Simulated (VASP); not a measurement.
# CsI, excited state by fixed occupations: which settings are enough?

CsI, molecule in box, 2 atoms in the cell. R2SCAN, excited states by fixed occupations; PAW potentials I, Cs_sv (PBE set). VASP 6.6.1.

Wanted: vertical excitation within 0.03 eV; triplet within 0.03 eV.

Electron moved: highest filled to lowest empty level.

POSCAR of the starting run:
```
CsI
1.0
    8.0000000000      0.0000000000      0.0000000000
    0.0000000000      8.3000000000      0.0000000000
    0.0000000000      0.0000000000     11.9150000000
I Cs
1 1
Direct
    0.5000000000      0.5000000000      0.3608838200
    0.5000000000      0.5000000000      0.6391161800
```

The series start from Algorithm at fixed occupations: Damped, LDIAG false; Cutoff (eV): 430; SCF threshold (eV): 1e-5; Vacuum (Å): 8. Each series keeps the choices made before it, and each single choice may use up half of a tolerance. Times cover all steps of a run.

## Algorithm at fixed occupations

| Algorithm at fixed occupations | Vertical excitation (eV) | Triplet (eV) | Time (s) |
|---|---|---|---|
| Damped, LDIAG false | 3.556 | 3.555 | 110 |
| All, LDIAG false | 3.556 | 3.555 | 116 |
| VeryFast, LDIAG false | 3.556 | 3.555 | 221 |
| Normal | 3.555 | 3.554 | 284 |

Chosen: Damped, LDIAG false; no other choice that stays within half of the tolerance saves 30 % of the time.

## Cutoff (eV)

| Cutoff (eV) | Vertical excitation (eV) | Triplet (eV) | Time (s) |
|---|---|---|---|
| 300 | 3.556 | 3.555 | 76 |
| 360 | 3.556 | 3.555 | 90 |
| 430 | 3.556 | 3.555 | 110 |
| 520 | 3.557 | 3.555 | 152 |
| 650 (reference) | 3.556 | 3.555 | 175 |

Chosen: 300, the loosest value from which every tighter one stays within half of the tolerance.

## SCF threshold (eV)

| SCF threshold (eV) | Vertical excitation (eV) | Triplet (eV) | Time (s) |
|---|---|---|---|
| 0.0001 | 3.556 | 3.555 | 50 |
| 1e-5 | 3.556 | 3.555 | 76 |
| 1e-6 (reference) | 3.556 | 3.555 | 85 |

Chosen: 0.0001.

## Vacuum (Å)

| Vacuum (Å) | Vertical excitation (eV) | Triplet (eV) | Time (s) |
|---|---|---|---|
| 6 | 2.656 | 2.659 | 33 |
| 8 | 3.556 | 3.555 | 50 |
| 10 | 3.931 | 3.928 | 88 |
| 12 (reference) | 4.054 | 4.050 | 159 |

Chosen: 12; the next looser run is off by more than half of the tolerance, so convergence isn't shown beyond this value.

## All choices together

| Input | Vertical excitation (eV) | Triplet (eV) | Time (s) |
|---|---|---|---|
| fixed occupations from random orbitals, ALGO = Normal, at the starting cutoff and vacuum (naive) | no result | no result | 191 |
| chosen settings | 4.054 | 4.050 | 159 |
| reference settings throughout | 4.056 | 4.052 | 867 |

The chosen settings stay within the tolerance of the reference run, but the reference itself isn't shown to be converged in: Vacuum (Å).

## The input

INCAR.step1:
```
  PREC = Accurate
  ENCUT = 300
  EDIFF = 1E-4
  NELM = 200
  ALGO = Normal
  ISMEAR = 0
  SIGMA = 0.01
  LREAL = F
  LASPH = T
  LMAXMIX = 4
  LORBIT = 11
  LWAVE = T
  LCHARG = F
  METAGGA = R2SCAN
  LMIXTAU = T
  ISYM = 0
  ISPIN = 2
  MAGMOM = 2*0
  NBANDS = 16
  NUPDOWN = 0
```

INCAR.step2, as INCAR.step1 but for:
```
- NELM = 200
- ALGO = Normal
- ISMEAR = 0
- LWAVE = T
- NUPDOWN = 0
+ NELM = 300
+ ALGO = Damped
+ ISMEAR = -2
+ LWAVE = F
+ ISTART = 1
+ TIME = 0.4
+ LDIAG = F
+ FERWE = 8*1 8*0
+ FERDO = 7*1 1*0 1*1 7*0
```

INCAR.step3, as INCAR.step2 but for:
```
- FERWE = 8*1 8*0
- FERDO = 7*1 1*0 1*1 7*0
+ FERWE = 9*1 7*0
+ FERDO = 7*1 9*0
```

KPOINTS:
```
k-points
0
Gamma
  1 1 1
```

POSCAR:
```
CsI
1.0
   12.0000000000      0.0000000000      0.0000000000
    0.0000000000     12.3000000000      0.0000000000
    0.0000000000      0.0000000000     15.9150000000
I Cs
1 1
Direct
    0.5000000000      0.5000000000      0.3958481900
    0.5000000000      0.5000000000      0.6041518100
```

Commands (each step's output is kept before the next begins):
```
cat potpaw_PBE.64/I/POTCAR potpaw_PBE.64/Cs_sv/POTCAR > POTCAR
cp INCAR.step1 INCAR
mpirun -np 4 vasp_gam > vasp.out
cp WAVECAR WAVECAR.0
cp INCAR.step2 INCAR
mpirun -np 4 vasp_gam > vasp.out
cp WAVECAR.0 WAVECAR
cp INCAR.step3 INCAR
mpirun -np 4 vasp_gam > vasp.out
```

Limits: The excited determinant mixes singlet and triplet.

The chosen input took VASP 6.6.1 159 s on 4 cores (Intel Xeon 6975P-C (Granite Rapids)), a shared host.
